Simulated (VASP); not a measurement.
# TbTl (Fm-3m) in VASP: further runs

The runs below take TbTl through single point, relaxation of cell and atoms, with PBE.

All numbers are computed with VASP 6.6.1; they aren't measurements. Logs are shortened: lines on timing, memory, paths and dates and some standing lists are left out, and cuts for length are marked.

**1. The cell of the first run**

It takes space group Fm-3m (No. 225, cubic). The conventional cell has a = 5.976 Å, b = 5.976 Å, c = 5.976 Å, α = 90.00°, β = 90.00°, γ = 90.00°. Within 3.9 Å of Tb (site symmetry m-3m) lie 6 Tl at 2.99 Å. Tl (site symmetry m-3m) has 6 Tb at 2.99 Å within 3.9 Å.

The cell was generated, and may not be a known phase.

**2. Single point, PBE**

File INCAR:

```
ALGO = Normal
EDIFF = 1E-6
ENCUT = 500
GGA = PE
GGA_COMPAT = F
ISIF = 2
ISMEAR = 0
LASPH = T
LCHARG = T
LELF = T
LMAXMIX = 6
LREAL = F
LVHAR = T
LWAVE = F
NBANDS = 18
NELM = 200
PREC = Accurate
SIGMA = 0.1
```

File KPOINTS:

```
k-points
0
Gamma
  6 6 6
```

File POSCAR:

```
TbTl
1.0
    0.0000000000      2.9882167500      2.9882167500
    2.9882167500      0.0000000000      2.9882167500
    2.9882167500      2.9882167500      0.0000000000
Tb Tl
1 1
Direct
    0.0000000000      0.0000000000      0.0000000000
    0.5000000000      0.5000000000      0.5000000000
```

Potentials or basis: VASP PAW PBE potentials, release 64 (Tb_3, Tl_d), 4f in core.

Started as:

```sh
cat potpaw_PBE.64/Tb_3/POTCAR potpaw_PBE.64/Tl_d/POTCAR > POTCAR
mpirun -np 1 vasp_std > vasp.out
```

OUTCAR:

```text
EDIFF = 1E-6
   ENCUT = 500
   GGA = PE
   ISIF = 2
   ISMEAR = 0
   LASPH = T
   LREAL = F
   NELM = 200
   PREC = Accurate

 ion  position               nearest neighbor table
   1  0.000  0.000  0.000-   2 2.99   2 2.99   2 2.99   2 2.99   2 2.99   2 2.99
   2  0.500  0.500  0.500-   1 2.99   1 2.99   1 2.99   1 2.99   1 2.99   1 2.99

  LATTYP: Found a face centered cubic cell.
 ALAT       =     5.9764335000

  Lattice vectors:

 A1 = (   0.0000000000,   2.9882167500,   2.9882167500)
 A2 = (   2.9882167500,   0.0000000000,   2.9882167500)
 A3 = (   2.9882167500,   2.9882167500,   0.0000000000)

Analysis of symmetry for initial positions (statically):
=====================================================================
 Subroutine PRICEL returns:
 Original cell was already a primitive cell.

 Routine SETGRP: Setting up the symmetry group for a
 face centered cubic supercell.

 Subroutine GETGRP returns: Found 48 space group operations
 (whereof 48 operations were pure point group operations)
 out of a pool of 48 trial point group operations.

The static configuration has the point symmetry O_h .

Analysis of symmetry for dynamics (positions and initial velocities):
=====================================================================
 Subroutine PRICEL returns:
 Original cell was already a primitive cell.

 Routine SETGRP: Setting up the symmetry group for a
 face centered cubic supercell.

 Subroutine GETGRP returns: Found 48 space group operations
 (whereof 48 operations were pure point group operations)
 out of a pool of 48 trial point group operations.

The dynamic configuration has the point symmetry O_h .

 Subroutine INISYM returns: Found 48 space group operations
 (whereof 48 operations are pure point group operations),
 and found     1 'primitive' translations

----------------------------------------------------------------------------------------

                                     Primitive cell

  volume of cell :      53.3662

  direct lattice vectors                    reciprocal lattice vectors
     0.000000000  2.988216750  2.988216750    -0.167323873  0.167323873  0.167323873
     2.988216750  0.000000000  2.988216750     0.167323873 -0.167323873  0.167323873
     2.988216750  2.988216750  0.000000000     0.167323873  0.167323873 -0.167323873

  length of vectors
     4.225976655  4.225976655  4.225976655     0.289813449  0.289813449  0.289813449

[... 68 lines left out ...]
   LASPH  =      T    aspherical Exc in radial PAW
   ENCUT  =  500.0 eV  36.75 Ry    6.06 a.u.   7.70  7.70  7.70*2*pi/ulx,y,z
   NELM   =    200;   NELMIN=  2; NELMDL= -5     # of ELM steps
   EDIFF  = 0.1E-05   stopping-criterion for ELM
   LREAL  =      F    real-space projection
   EDIFFG = 0.1E-04   stopping-criterion for IOM
   NSW    =      0    number of steps for IOM
   IBRION =     -1    ionic relax: 0-MD 1-quasi-New 2-CG
   NFREE  =      0    steps in history (QN), initial steepest desc. (CG)
   ISIF   =      2    stress and relaxation
   ISYM   =      2    0-nonsym 1-usesym 2-fastsym
   POTIM  = 0.5000    time-step for ionic-motion
   TEBEG  =    0.0;   TEEND  =   0.0 temperature during run
   PSTRESS=    0.0 pullay stress
   NELECT =      22.0000    total number of electrons
   NUPDOWN=      -1.0000    fix difference up-down
   EMIN   =  10.00;   EMAX   =-10.00  energy-range for DOS
   EFERMI =   0.00;   METHOD = LEGACY
   ISMEAR =     0;   SIGMA  =   0.10  broadening in eV -4-tet -1-fermi 0-gaus
   EFERMI_NEDOS =   21; number of points for ismear=-14 and -15
   IALGO  =     38    algorithm
   IMIX   =      4    mixing-type and parameters
     AMIX     =   0.40;   BMIX     =  1.00
     AMIX_MAG =   1.60;   BMIX_MAG =  1.00
  volume/ion in A,a.u.               =      26.68       180.07
  Fermi-wavevector in a.u.,A,eV,Ry     =   1.218410  2.302462 20.198177  1.484524
  Thomas-Fermi vector in A             =   2.353698
   LORBIT       =      0    0 simple, 1 ext, 2 COOP (PROOUT), +10 PAW based schemes
   GGA     = PE    functional components
   LHFCALC =     F    Hartree Fock is set to
   AEXX    =    0.0000 exact exchange contribution
   IVDW    =     0    specifies the selected vdW correction
   LEPSILON=     F    determine dielectric tensor
   LRPA    =     F    only Hartree local field effects (RPA)
 non-spin polarized calculation
 Gauss-broadening in eV      SIGMA  =   0.10
  energy-cutoff  :      500.00
  volume of cell :       53.37
 maximum number of plane-waves:      1363
   NGX = 15   NGY = 15   NGZ = 15

 number of electron      22.0000003 magnetization

 Free energy of the ion-electron system (eV)
  ---------------------------------------------------
  ext. energy  EPLUGINS =         0.00000000
  ---------------------------------------------------
  free energy    TOTEN  =        -6.69137332 eV

  energy without entropy =       -6.67849201  energy(sigma->0) =       -6.68493266

 E-fermi :   5.5092     XC(G=0): -10.5453

 val. band max:        5.4698620068   @ k =   0.5000   0.1667   0.0000
 cond. band min:       5.5659751936   @ k =   0.3333   0.0000   0.0000
 fundamental gap:      0.0961131868
 Fermi energy:         5.5092022158

 k-point     1 :       0.0000    0.0000    0.0000
  band No.  band energies     occupation
      1     -16.9211      2.00000
      2     -16.9211      2.00000
      3     -16.9211      2.00000
      4      -6.2130      2.00000
      5      -6.2130      2.00000
      6      -6.0302      2.00000
[... 313 lines left out ...]
      5      -6.0478      2.00000
      6      -6.0424      2.00000
[... 10 lines left out ...]
     17      11.6084      0.00000
     18      14.4643      0.00000

------------------------ aborting loop because EDIFF is reached ----------------------------------------

  FORCE on cell =-STRESS in cart. coord.  units (eV):
  Direction    XX          YY          ZZ          XY          YZ          ZX
  --------------------------------------------------------------------------------------
  -------------------------------------------------------------------------------------
  Total        3.5318471      3.5318471      3.5318471      0.0000000      0.0000000      0.0000000
  in kB      106.0342549    106.0342549    106.0342549      0.0000000      0.0000000      0.0000000
  external PRESSURE =     106.0342549 kB  Pullay stress =       0.0000000 kB

 VOLUME and BASIS-vectors are now :
 -----------------------------------------------------------------------------
  energy-cutoff  :      500.00
  volume of cell :       53.37
      direct lattice vectors                 reciprocal lattice vectors
     0.000000000  2.988216750  2.988216750    -0.167323873  0.167323873  0.167323873
     2.988216750  0.000000000  2.988216750     0.167323873 -0.167323873  0.167323873
     2.988216750  2.988216750  0.000000000     0.167323873  0.167323873 -0.167323873

 POSITION                                       TOTAL-FORCE (eV/Angst)
 -----------------------------------------------------------------------------------
      0.00000      0.00000      0.00000         0.000000      0.000000      0.000000
      2.98822      2.98822      2.98822         0.000000      0.000000      0.000000
 -----------------------------------------------------------------------------------
    total drift:                                0.000000     -0.000000      0.000000

  FREE ENERGIE OF THE ION-ELECTRON SYSTEM (eV)
  ---------------------------------------------------
  free  energy   TOTEN  =        -6.6913733152 eV

  energy  without entropy=       -6.6784920118  energy(sigma->0) =       -6.68493266
```

It took 10 s on 1 thread of Intel Xeon 8259CL, shared host; peak memory 0.18 GiB.

Results:

| Property | Result |
| --- | --- |
| Free energy | -6.6914 eV |
| Pressure | 10.6 GPa |
| Band gap on the k mesh | zero (bands 11 and 12 overlap by 2.35 eV) |

Caveat: the cell stands under pressure; spin-orbit coupling is left out, which moves the levels of the heavy elements; the 4f electrons are frozen in the core, so they carry no moment and show no levels. Spin polarisation is off, so any magnetic state and its effect on volume and gap are missing.

**3. Single point, PBE**

This run uses another cell than the first one, of 31.04 Å³/atom.

File INCAR:

```
  PREC = Accurate
  ENCUT = 500
  EDIFF = 1E-6
  ISMEAR = 0
  SIGMA = 0.1
  LREAL = F
  LASPH = T
  NELM = 200
  ALGO = Normal
  ISIF = 2
  LWAVE = F
  LCHARG = T
  GGA = PE
  LELF = T
  LVHAR = T
  NBANDS = 18
  GGA_COMPAT = F
  LMAXMIX = 6
```

File KPOINTS:

```
regular mesh
0
Gamma
  6 6 6
```

File POSCAR:

```
TbTl
1.0
    0.0000000000      3.1428298386      3.1428298386
    3.1428298386      0.0000000000      3.1428298386
    3.1428298386      3.1428298386      0.0000000000
Tb Tl
1 1
Direct
    0.0000000000      0.0000000000      0.0000000000
    0.5000000000      0.5000000000      0.5000000000
```

Potentials or basis: VASP PAW PBE potentials, release 64 (Tb_3, Tl_d), 4f in core.

Started as:

```sh
cat potpaw_PBE.64/Tb_3/POTCAR potpaw_PBE.64/Tl_d/POTCAR > POTCAR
mpirun -np 1 vasp_std > vasp.out
```

Run time: 13 s. Hardware: 1 thread of Intel Xeon 8259CL, shared host; peak memory 0.18 GiB.

It converged, with:

```
Free energy            : -6.9516 eV
Pressure               : 0.2 GPa
Band gap on the k mesh : zero (bands 11 and 12 overlap by 2.01 eV)
```

Levels at points of the mesh, in eV from the Fermi level:
```csv
k point,band 6,band 7,band 8,band 9,band 10,band 11,band 12,band 13,band 14,band 15
"(0.00, 0.00, 0.00)",-11.31,-11.31,-11.31,-8.02,1.68,1.68,1.68,2.70,2.70,3.81
"(0.50, 0.00, 0.00)",-11.28,-11.24,-11.24,-5.94,-3.07,-0.33,-0.33,3.03,3.03,3.33
"(0.50, 0.50, 0.00)",-11.37,-11.20,-11.20,-6.43,-1.28,0.29,1.55,1.55,3.41,3.65
```

Caveat: spin-orbit coupling is left out, which moves the levels of the heavy elements; the 4f electrons are frozen in the core, so they carry no moment and show no levels. Spin polarisation is off, so any magnetic state and its effect on volume and gap are missing.

[end of part 1 of 2]

The gap in the log of VASP goes by the Fermi energy; the results here count the filled bands.